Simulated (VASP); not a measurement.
# NaRhS3 (Pm-3m) in VASP: further runs

NaRhS3 is run at these levels: PBE; tasks: single point, relaxation of cell and atoms.

All numbers are computed with VASP 6.6.1; they aren't measurements. Logs are shortened: lines on timing, memory, paths and dates and some standing lists are left out, and cuts for length are marked.

**1. The cell of the first run**

It takes space group Pm-3m (No. 221, cubic). Conventional cell: a = 4.727 Å, b = 4.727 Å, c = 4.727 Å, α = 90.00°, β = 90.00°, γ = 90.00°. Within 4.4 Å of Na (site symmetry m-3m) lie 12 S at 3.34 Å and 8 Rh at 4.09 Å. Rh (site symmetry m-3m) has 6 S at 2.36 Å within 3.1 Å. S (site symmetry 4/mmm) has 2 Rh at 2.36 Å within 3.1 Å.

**2. Single point, PBE**

INCAR reads:

```
  ALGO = Normal
  EDIFF = 1E-6
  ENCUT = 520
  GGA = PE
  ISIF = 2
  ISMEAR = -1
  LASPH = True
  LCHARG = False
  LREAL = False
  LWAVE = False
  NBANDS = 28
  NELM = 80
  PREC = Accurate
  SIGMA = 0.02
```

KPOINTS reads:

```
k-points
0
Gamma
  4 4 4
```

POSCAR reads:

```
NaRhS3
1.0
    4.7271594629      0.0000000000      0.0000000000
    0.0000000000      4.7271594629      0.0000000000
    0.0000000000      0.0000000000      4.7271594629
Na Rh S
1 1 3
Direct
    0.0000000000      0.0000000000      0.0000000000
    0.5000000000      0.5000000000      0.5000000000
    0.5000000000      0.5000000000      0.0000000000
    0.5000000000      0.0000000000      0.5000000000
    0.0000000000      0.5000000000      0.5000000000
```

Potentials or basis: VASP PAW PBE potentials, release 64 (Na_pv, Rh_pv, S).

The run is started by

```
$ cat potpaw_PBE.64/Na_pv/POTCAR potpaw_PBE.64/Rh_pv/POTCAR potpaw_PBE.64/S/POTCAR > POTCAR
$ mpirun -np 1 vasp_std > vasp.out
```

OUTCAR:

```text
EDIFF = 1E-6
   ENCUT = 520
   GGA = PE
   ISIF = 2
   ISMEAR = -1
   LASPH = True
   LREAL = False
   NELM = 80
   PREC = Accurate

 ion  position               nearest neighbor table
   1  0.000  0.000  0.000-
   2  0.500  0.500  0.500-   3 2.36   4 2.36   5 2.36   3 2.36   4 2.36   5 2.36
   3  0.500  0.500  0.000-   2 2.36   2 2.36
   4  0.500  0.000  0.500-   2 2.36   2 2.36
   5  0.000  0.500  0.500-   2 2.36   2 2.36

  LATTYP: Found a simple cubic cell.
 ALAT       =     4.7271594629

  Lattice vectors:

 A1 = (   4.7271594629,   0.0000000000,   0.0000000000)
 A2 = (   0.0000000000,   4.7271594629,   0.0000000000)
 A3 = (   0.0000000000,   0.0000000000,   4.7271594629)

Analysis of symmetry for initial positions (statically):
=====================================================================
 Subroutine PRICEL returns:
 Original cell was already a primitive cell.

 Routine SETGRP: Setting up the symmetry group for a
 simple cubic supercell.

 Subroutine GETGRP returns: Found 48 space group operations
 (whereof 48 operations were pure point group operations)
 out of a pool of 48 trial point group operations.

The static configuration has the point symmetry O_h .

Analysis of symmetry for dynamics (positions and initial velocities):
=====================================================================
 Subroutine PRICEL returns:
 Original cell was already a primitive cell.

 Routine SETGRP: Setting up the symmetry group for a
 simple cubic supercell.

 Subroutine GETGRP returns: Found 48 space group operations
 (whereof 48 operations were pure point group operations)
 out of a pool of 48 trial point group operations.

The dynamic configuration has the point symmetry O_h .

 Subroutine INISYM returns: Found 48 space group operations
 (whereof 48 operations are pure point group operations),
 and found     1 'primitive' translations

----------------------------------------------------------------------------------------

                                     Primitive cell

  volume of cell :     105.6333

  direct lattice vectors                    reciprocal lattice vectors
     4.727159463  0.000000000  0.000000000     0.211543530  0.000000000  0.000000000
[... 69 lines left out ...]
   ISTART =      0    job   : 0-new  1-cont  2-samecut
   ICHARG =      2    charge: 1-file 2-atom 10-const
   ISPIN  =      1    spin polarized calculation?
   LNONCOLLINEAR =      F non collinear calculations
   LSORBIT =      F    spin-orbit coupling
   LASPH  =      T    aspherical Exc in radial PAW
   ENCUT  =  520.0 eV  38.22 Ry    6.18 a.u.   8.79  8.79  8.79*2*pi/ulx,y,z
   NELM   =     80;   NELMIN=  2; NELMDL= -5     # of ELM steps
   EDIFF  = 0.1E-05   stopping-criterion for ELM
   LREAL  =      F    real-space projection
   EDIFFG = 0.1E-04   stopping-criterion for IOM
   NSW    =      0    number of steps for IOM
   IBRION =     -1    ionic relax: 0-MD 1-quasi-New 2-CG
   NFREE  =      0    steps in history (QN), initial steepest desc. (CG)
   ISIF   =      2    stress and relaxation
   ISYM   =      2    0-nonsym 1-usesym 2-fastsym
   POTIM  = 0.5000    time-step for ionic-motion
   TEBEG  =    0.0;   TEEND  =   0.0 temperature during run
   PSTRESS=    0.0 pullay stress
   NELECT =      40.0000    total number of electrons
   NUPDOWN=      -1.0000    fix difference up-down
   EMIN   =  10.00;   EMAX   =-10.00  energy-range for DOS
   EFERMI =   0.00;   METHOD = LEGACY
   ISMEAR =    -1;   SIGMA  =   0.02  broadening in eV -4-tet -1-fermi 0-gaus
   EFERMI_NEDOS =   21; number of points for ismear=-14 and -15
   IALGO  =     38    algorithm
   IMIX   =      4    mixing-type and parameters
     AMIX     =   0.40;   BMIX     =  1.00
     AMIX_MAG =   1.60;   BMIX_MAG =  1.00
  volume/ion in A,a.u.               =      21.13       142.57
  Fermi-wavevector in a.u.,A,eV,Ry     =   1.184390  2.238172 19.085962  1.402779
  Thomas-Fermi vector in A             =   2.320605
   LORBIT       =      0    0 simple, 1 ext, 2 COOP (PROOUT), +10 PAW based schemes
   GGA     = PE    functional components
[... 5 lines left out ...]
 non-spin polarized calculation
  energy-cutoff  :      520.00
  volume of cell :      105.63
 maximum number of plane-waves:      2897
 NGX is ok and might be reduce to    36
   NGX = 17   NGY = 17   NGZ = 17

 number of electron      40.0000010 magnetization

 Free energy of the ion-electron system (eV)
  ---------------------------------------------------
  ext. energy  EPLUGINS =         0.00000000
  ---------------------------------------------------
  free energy    TOTEN  =       -20.99718302 eV

  energy without entropy =      -20.98566035  energy(sigma->0) =      -20.99142169

 E-fermi :   3.4652     XC(G=0):  -9.3648

 val. band max:        3.4546189134   @ k =   0.2500   0.0000   0.0000
 cond. band min:       3.5119315320   @ k =   0.2500   0.2500   0.0000
 fundamental gap:      0.0573126186
 Fermi energy:         3.4651936254

 k-point     1 :       0.0000    0.0000    0.0000
  band No.  band energies     occupation
      1     -43.0976      2.00000
      2     -43.0976      2.00000
      3     -43.0976      2.00000
      4     -19.8681      2.00000
      5     -19.8681      2.00000
      6     -19.8681      2.00000
[... 299 lines left out ...]
     27      10.5887      0.00000
     28      13.5077      0.00000

------------------------ aborting loop because EDIFF is reached ----------------------------------------

  FORCE on cell =-STRESS in cart. coord.  units (eV):
  Direction    XX          YY          ZZ          XY          YZ          ZX
  --------------------------------------------------------------------------------------
  -------------------------------------------------------------------------------------
  Total       -0.0881926     -0.0881926     -0.0881926      0.0000000     -0.0000000      0.0000000
  in kB       -1.3376478     -1.3376478     -1.3376478      0.0000000     -0.0000000      0.0000000
  external PRESSURE =      -1.3376478 kB  Pullay stress =       0.0000000 kB

 VOLUME and BASIS-vectors are now :
 -----------------------------------------------------------------------------
  energy-cutoff  :      520.00
  volume of cell :      105.63
      direct lattice vectors                 reciprocal lattice vectors
     4.727159463  0.000000000  0.000000000     0.211543530  0.000000000  0.000000000
     0.000000000  4.727159463  0.000000000     0.000000000  0.211543530  0.000000000
     0.000000000  0.000000000  4.727159463     0.000000000  0.000000000  0.211543530

 POSITION                                       TOTAL-FORCE (eV/Angst)
 -----------------------------------------------------------------------------------
      0.00000      0.00000      0.00000         0.000000      0.000000      0.000000
      2.36358      2.36358      2.36358         0.000000      0.000000      0.000000
      2.36358      2.36358      0.00000         0.000000      0.000000      0.000000
      2.36358      0.00000      2.36358         0.000000      0.000000      0.000000
      0.00000      2.36358      2.36358         0.000000      0.000000      0.000000
 -----------------------------------------------------------------------------------
    total drift:                                0.000000      0.000000      0.000000

  FREE ENERGIE OF THE ION-ELECTRON SYSTEM (eV)
  ---------------------------------------------------
  free  energy   TOTEN  =       -20.9971830197 eV

  energy  without entropy=      -20.9856603544  energy(sigma->0) =      -20.99142169
```

OSZICAR:

```text
N       E                     dE             d eps       ncg     rms          rms(c)
DAV:   1     0.350382263141E+03    0.35038E+03   -0.20821E+04   640   0.141E+03
DAV:   2     0.760431002675E+01   -0.34278E+03   -0.33062E+03   612   0.365E+02
DAV:   3    -0.221245274084E+02   -0.29729E+02   -0.28534E+02   680   0.105E+02
DAV:   4    -0.232406026871E+02   -0.11161E+01   -0.11109E+01   656   0.192E+01
DAV:   5    -0.232663197456E+02   -0.25717E-01   -0.25691E-01   696   0.335E+00    0.189E+01
DAV:   6    -0.279569382546E+02   -0.46906E+01   -0.10506E+02   620   0.442E+01    0.321E+01
DAV:   7    -0.215821260132E+02    0.63748E+01   -0.12643E+01   604   0.283E+01    0.931E+00
DAV:   8    -0.210394126934E+02    0.54271E+00   -0.42624E+00   636   0.127E+01    0.526E+00
DAV:   9    -0.210013617768E+02    0.38051E-01   -0.49967E-01   612   0.481E+00    0.137E+00
DAV:  10    -0.209991675460E+02    0.21942E-02   -0.20220E-02   668   0.109E+00    0.792E-01
DAV:  11    -0.209989550099E+02    0.21254E-03   -0.12966E-02   616   0.553E-01    0.457E-01
DAV:  12    -0.209972057972E+02    0.17492E-02   -0.75212E-03   624   0.580E-01    0.100E-01
DAV:  13    -0.209971910470E+02    0.14750E-04   -0.26840E-04   616   0.112E-01    0.421E-02
DAV:  14    -0.209971860534E+02    0.49936E-05   -0.29911E-05   684   0.236E-02    0.236E-02
DAV:  15    -0.209971832926E+02    0.27608E-05   -0.13827E-05   588   0.199E-02    0.899E-03
DAV:  16    -0.209971830197E+02    0.27290E-06   -0.62355E-07   372   0.512E-03
   1 F= -.20997183E+02 E0= -.20991422E+02  d E =-.115227E-01
```

stdout:

```text
POSCAR found type information on POSCAR NaRhS
 POSCAR found :  3 types and       5 ions
 scaLAPACK will be used
 LDA part: xc-table for (Slater+PW92), standard interpolation
 POSCAR, INCAR and KPOINTS ok, starting setup
 FFT: planning ... GRIDC
 FFT: planning ... GRID_SOFT
 FFT: planning ... GRID
 WAVECAR not read
 entering main loop
```

It took 25 s on 1 thread of AMD EPYC 7R43 (Zen 3), shared host; peak memory 0.17 GiB.

What came out:

| Property | Result |
| --- | --- |
| Free energy | -20.9972 eV |
| Pressure | -0.1 GPa |
| Band gap on the k mesh | zero (bands 20 and 21 overlap by 0.78 eV) |

Levels at points of the mesh, in eV from the Fermi level:
| k point | band 18 | band 19 | band 20 | band 21 | band 22 | band 23 |
| --- | --- | --- | --- | --- | --- | --- |
| (0.00, 0.00, 0.00) | -0.85 | -0.85 | -0.85 | -0.20 | -0.20 | -0.20 |
| (0.50, 0.00, 0.00) | -1.11 | -0.41 | -0.41 | 0.29 | 0.29 | 1.29 |
| (0.50, 0.50, 0.00) | -0.22 | -0.06 | 0.32 | 0.32 | 0.50 | 4.86 |
| (0.50, 0.50, 0.50) | -0.12 | 0.53 | 0.53 | 0.53 | 3.33 | 4.90 |

**3. Relaxation of cell and atoms, PBE**

This run uses another cell than the first one, of 24.70 Å³/atom.

INCAR reads:

```
SYSTEM = NaRhS3
PREC = Accurate
ENCUT = 600
EDIFF = 1E-7
ISMEAR = -1
SIGMA = 0.02
LREAL = .False.
LASPH = .True.
NELM = 100
ALGO = Normal
ISIF = 3
LWAVE = .False.
LCHARG = .False.
GGA = PE
IBRION = 2
NSW = 100
EDIFFG = -0.01
```

KPOINTS reads:

```
regular mesh
0
Gamma
  4 4 4
  0 0 0
```

Changes to POSCAR since step 2:

```diff
@@ -2,5 +2,5 @@
 1.0
-    4.7271594629      0.0000000000      0.0000000000
-    0.0000000000      4.7271594629      0.0000000000
-    0.0000000000      0.0000000000      4.7271594629
+    4.9797000000      0.0000000000      0.0000000000
+    0.0000000000      4.9797000000      0.0000000000
+    0.0000000000      0.0000000000      4.9797000000
 Na Rh S
```

Potentials or basis: VASP PAW PBE potentials, release 64 (Na_pv, Rh_pv, S).

The run is started by

```
$ cat potpaw_PBE.64/Na_pv/POTCAR potpaw_PBE.64/Rh_pv/POTCAR potpaw_PBE.64/S/POTCAR > POTCAR
$ mpirun -np 1 vasp_std > vasp.out
```

Wall time 93 s (1 thread of AMD EPYC 7R43 (Zen 3), shared host); peak memory 0.22 GiB.

The run converged. Its results:

```
Free energy                           : -21.0010 eV
Relaxed volume                        : 21.09 Å³/atom
Relaxed cell                          : a = 4.724 Å, b = 4.724 Å, c = 4.724 Å, α = 90.00°, β = 90.00°, γ = 90.00°
Space group after relaxing (to 0.1 Å) : Pm-3m (No. 221)
Energy gained by relaxing             : 100.2 meV/atom
Ionic steps                           : 3
Pressure after relaxing               : 0.0 GPa
Band gap on the k mesh                : zero (bands 20 and 21 overlap by 0.78 eV)
```

The path:
| step | energy change (eV) | largest force (eV/Å) | pressure (GPa) | volume (Å³) |
| --- | --- | --- | --- | --- |
| 1 | 0.0000 | 0.0000 | -7.65 | 123.48 |
| 2 | -0.4932 | 0.0000 | 1.34 | 103.58 |
| 3 | -0.5009 | 0.0000 | 0.03 | 105.44 |

Final structure:
```cif
data_structure
_symmetry_space_group_name_H-M 'P 1'
_symmetry_Int_Tables_number 1
_cell_length_a 4.7242
_cell_length_b 4.7242
_cell_length_c 4.7242
_cell_angle_alpha 90.000
_cell_angle_beta 90.000
_cell_angle_gamma 90.000
_cell_volume 105.44
loop_
_atom_site_label
_atom_site_type_symbol
_atom_site_fract_x
_atom_site_fract_y
_atom_site_fract_z
_atom_site_occupancy
Na1 Na 0.00000 0.00000 0.00000 1
Rh1 Rh 0.50000 0.50000 0.50000 1
S1 S 0.50000 0.50000 0.00000 1
S2 S 0.50000 0.00000 0.50000 1
S3 S 0.00000 0.50000 0.50000 1
```

Levels at points of the mesh, in eV from the Fermi level:
| k point | band 18 | band 19 | band 20 | band 21 | band 22 | band 23 |
| --- | --- | --- | --- | --- | --- | --- |
| (0.00, 0.00, 0.00) | -0.85 | -0.85 | -0.85 | -0.20 | -0.20 | -0.20 |
| (0.50, 0.00, 0.00) | -1.11 | -0.41 | -0.41 | 0.29 | 0.29 | 1.30 |
| (0.50, 0.50, 0.00) | -0.22 | -0.06 | 0.32 | 0.32 | 0.50 | 4.88 |
| (0.50, 0.50, 0.50) | -0.12 | 0.53 | 0.53 | 0.53 | 3.32 | 4.91 |
